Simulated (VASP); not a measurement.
VASP runs on InAgTe2 (space group I-42d) share one base input (PBE GGA, plane waves, VASP's PBE PAW potentials (set 64)) and change the settings named in each case.

File KPOINTS:
```
Automatic mesh
0
Gamma
3 3 3
0 0 0
```

**INCAR**
```
ALGO  =  Normal
EDIFF  =  1E-6
ENCUT  =  300
GGA  =  PE
ISIF  =  2
ISMEAR  =  -1
LASPH  =  .True.
LCHARG  =  .False.
LMAXMIX  =  4
LREAL  =  .False.
LWAVE  =  .False.
NELM  =  100
PREC  =  Accurate
SIGMA  =  0.1
SYSTEM  =  InAgTe2
```

POSCAR:
```
InAgTe2
1
   -3.2206090000     3.2206090000     6.3698830000
    3.2206090000    -3.2206090000     6.3698830000
    3.2206090000     3.2206090000    -6.3698830000
In Ag Te
2 2 4
Direct
  0.5000000000   0.5000000000   0.0000000000
  0.2500000000   0.7500000000   0.5000000000
  0.0000000000   0.0000000000   0.0000000000
  0.7500000000   0.2500000000   0.5000000000
  0.3750000000   0.3713500000   0.4963500000
  0.6286500000   0.1250000000   0.0036500000
  0.8750000000   0.8786500000   0.5036500000
  0.1213500000   0.6250000000   0.9963500000
```

POTCAR, in this order: In_d Ag Te (PBE.64 set). Program: vasp_std.

| change | E(σ→0) (eV/atom) | pressure (GPa) | −TS (eV) |
|---|---|---|---|
| base run | -3.1630 | 2.49 | -0.0150 |
| GGA = PS | -3.5534 | [?] | [?] |
| GGA_COMPAT = .FALSE., LNONCOLLINEAR = .TRUE., LSORBIT = .TRUE., MAGMOM = 0.0 0.0 0.0 0.0 0.0 0.0 0.0 0.0 0.0 0.0 0.0 0.0 0.0 0.0 0.0 0.0 0.0 0.0 0.0 0.0 0.0 0.0 0.0 0.0, program vasp_ncl | -3.2285 | 2.58 | -0.0156 |
| KPOINTS 1×1×1 Γ-centred mesh | -2.8690 | 4.72 | -0.3462 |

**Question.** Some entries are withheld; supply them.

**Answer.** 
- GGA = PS, pressure (GPa): -0.02
- GGA = PS, −TS (eV): -0.0176

Energies of different potentials or functionals have different zeros.  Unless said otherwise, spin-orbit coupling is left out, though it shifts the bands of the heavy elements here. At 300 eV the pressure can carry a Pulay error.

Left out are runs that ran out of time, are held back, or changed the cell or the kind of run, fixed moments of cells without a moment, rows past the twelfth, gaps on odd meshes, pressures of charged cells and columns that move by less than the noise.

The structure comes from a computed database's InAgTe2 entry; how it stands against other phases isn't given here. The cell was not relaxed at this level, its lattice was scaled by up to 2.5 %.
